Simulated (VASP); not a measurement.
All values below come from PBEsol GGA, VASP's PBE PAW potentials (set 64) (plane waves; VASP 6.6.1).

VASP input:

**POSCAR**
```
SnS2
1.0
  1.8267818885  -3.1640793221   0.0000000000
  1.8267818885   3.1640793221   0.0000000000
  0.0000000000   0.0000000000   6.0174658960
Sn S
1 2
Direct
  0.0000000000   0.0000000000   0.0000000000
  0.3333330000   0.6666670000   0.2117167946
  0.6666670000   0.3333330000   0.7550466232
```

**INCAR**
```
NELM = 100   # most electronic steps
SYSTEM = SnS2
LASPH = .TRUE.   # aspherical one-centre terms
ISMEAR = 0
LWAVE = .FALSE.
LCHARG = .FALSE.
PREC = Accurate
ISIF = 2   # forces and stress, cell fixed
SIGMA = 0.05
LMAXMIX = 4   # l cut-off of mixed one-centre charges
GGA = PS   # PBEsol
EDIFF = 1E-7
ALGO = Normal   # blocked Davidson
ENCUT = 480   # plane-wave cut-off (eV)
LREAL = .FALSE.   # projection in real space or not
```

KPOINTS:
```
Automatic mesh
0
Gamma
6 6 4
0 0 0
```

POTCAR, in this order: Sn_d S (PBE.64 set). Program: vasp_std.

The resulting files:

OSZICAR:
```
       N       E                     dE             d eps       ncg     rms          rms(c)
DAV:   1     0.197570683642E+03    0.19757E+03   -0.12157E+04   816   0.169E+03
DAV:   2     0.484851170226E+01   -0.19272E+03   -0.18860E+03   938   0.390E+02
DAV:   3    -0.140832257301E+02   -0.18932E+02   -0.18541E+02  1011   0.119E+02
DAV:   4    -0.145875374299E+02   -0.50431E+00   -0.50390E+00  1084   0.216E+01
DAV:   5    -0.146025047793E+02   -0.14967E-01   -0.14966E-01  1263   0.338E+00    0.926E+00
DAV:   6    -0.141143312215E+02    0.48817E+00   -0.10938E+00  1234   0.132E+01    0.636E+00
DAV:   7    -0.140665696093E+02    0.47762E-01   -0.36763E-01  1105   0.490E+00    0.172E+00
DAV:   8    -0.140622220787E+02    0.43475E-02   -0.42180E-02  1076   0.235E+00    0.621E-01
DAV:   9    -0.140622750447E+02   -0.52966E-04   -0.28915E-03  1116   0.435E-01    0.152E-01
DAV:  10    -0.140622774827E+02   -0.24380E-05   -0.33866E-04  1103   0.171E-01    0.753E-02
DAV:  11    -0.140623012780E+02   -0.23795E-04   -0.49932E-05   991   0.474E-02    0.198E-02
DAV:  12    -0.140623067130E+02   -0.54350E-05   -0.74260E-06  1098   0.197E-02    0.107E-02
DAV:  13    -0.140623081183E+02   -0.14054E-05   -0.22437E-06   987   0.132E-02    0.583E-03
DAV:  14    -0.140623081821E+02   -0.63807E-07   -0.22155E-07   939   0.333E-03
   1 F= -.14062308E+02 E0= -.14062308E+02  d E =-.190423E-13
```

File OUTCAR:
```
------------------------ aborting loop because EDIFF is reached ----------------------------------------
  FORCE on cell =-STRESS in cart. coord.  units (eV):
  Direction    XX          YY          ZZ          XY          YZ          ZX
  --------------------------------------------------------------------------------------
  Total        1.8937011      1.8937014      2.8716298      0.0000000     -0.0000000      0.0000000
  in kB       43.6158470     43.6158547     66.1395666      0.0000000     -0.0000000      0.0000000
  external PRESSURE =      51.1237561 kB  Pullay stress =       0.0000000 kB
  volume of cell :       69.56
      direct lattice vectors                 reciprocal lattice vectors
     1.826781889 -3.164079322  0.000000000     0.273705363 -0.158023851  0.000000000
     1.826781889  3.164079322  0.000000000     0.273705363  0.158023851  0.000000000
     0.000000000  0.000000000  6.017465896     0.000000000  0.000000000  0.166182911
 POSITION                                       TOTAL-FORCE (eV/Angst)
 -----------------------------------------------------------------------------------
      0.00000      0.00000      0.00000         0.000000      0.000000     -1.871249
      1.82678      1.05470      1.27400        -0.000000     -0.000000      2.085028
      1.82678     -1.05470      4.54347         0.000000     -0.000000     -0.213779
 -----------------------------------------------------------------------------------
    total drift:                                0.000000      0.000052     -0.000099
  FREE ENERGIE OF THE ION-ELECTRON SYSTEM (eV)
  ---------------------------------------------------
  free  energy   TOTEN  =       -14.0623081821 eV

  energy  without entropy=      -14.0623081821  energy(sigma->0) =      -14.06230818
```
(Selected blocks of OUTCAR.)

Without a dispersion term in the relaxation, distances and binding between the weakly bound layers, chains or molecules are unreliable, and so is what depends on them.

The compound is SnS2 in the 1T layered structure. This cell was strained or had an atom moved on purpose.
